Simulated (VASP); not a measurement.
The system is MgSnO2.

```xyz
8
Lattice="3.9006 -3.7823 0.0000 3.9006 3.7823 0.0000 -3.3595 0.0000 4.4338" Properties=species:S:1:pos:R:3 pbc="T T T"
Mg    3.0607   -0.3386    1.1085
Mg    1.3810    0.3386    3.3254
Sn    1.3810   -2.7645    3.3254
Sn    3.0607    2.7645    1.1085
O    -0.2079    1.1658    4.1316
O     2.9699    1.1658    2.5191
O     1.4718   -1.1658    1.9147
O     4.6497   -1.1658    0.3022
```

The cell was built by a generator and needn't be a form met in nature.

Base run:

| Quantity | Value |
| --- | --- |
| Program | VASP 6.6.1 |
| Functional | PBE |
| Potentials or basis | VASP PAW PBE potentials, release 64 (Mg, Sn_d, O) |
| Cutoff | 520 eV |
| k mesh | 4 × 4 × 4 |
| Occupations | gaussian, width 0.02 eV |
| Spin | no spin polarisation |

Its results: band gap on the k mesh 1.07 eV, indirect (least direct gap 1.31 eV); pressure 0.3 GPa; largest force 0.019 eV/Å.

Q: The run is repeated on the same cell with these changes: functional from PBE to HSE06; further incar settings from ALGO = Normal; EDIFF = 1e-06; NBANDS = 38 to ALGO = Normal; EDIFF = 1e-05; NBANDS = 38. What comes out?

A: Band gap on the k mesh 1.61 eV, indirect (least direct gap 1.90 eV); pressure -3.3 GPa; largest force 0.665 eV/Å.

Caveats: spin-orbit coupling is left out, which moves the levels of the heavy elements; the PAW data sets were made with another functional, which shifts forces and pressure a little (some runs).

A k mesh can miss the band edges.

Wall-clock times with 8 atoms in the input: PBE single point, 18 s; HSE06 single point, 16 min. They ran on 8 MPI ranks of Intel Xeon Platinum 8488C (Sapphire Rapids). Launch command: `mpirun -np 8 vasp_std > vasp.out`. This isn't a like-for-like benchmark. The hosts were shared, so the times are rough.
